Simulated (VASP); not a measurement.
Consider the following.

```
CELL_PARAMETERS angstrom
      0.00000     3.38192     3.52283
      3.52283     0.00000     3.52283
      3.52283     3.38192     0.00000
ATOMIC_POSITIONS crystal
  Sr 0.00000 0.00000 0.00000
  Cl 0.25000 0.25000 0.25000
  Cl 0.75000 0.75000 0.75000
```

Level of theory: PBE GGA, VASP's PBE PAW potentials (set 64) (plane waves; VASP). Numerical set-up: 480 eV cut-off, 6×6×6 Γ-centred mesh, Gaussian smearing of 0.050 eV, potentials Sr_sv Cl.

**Question.** Estimate the energy per atom (σ→0), pressure.

**Answer.** 
energy per atom (σ→0): -4.253 eV/atom
pressure: 1.50 GPa

Only differences to runs with the same potentials and settings are physical.

The compound is SrCl2 in the fluorite structure. This cell was strained or had an atom moved on purpose.
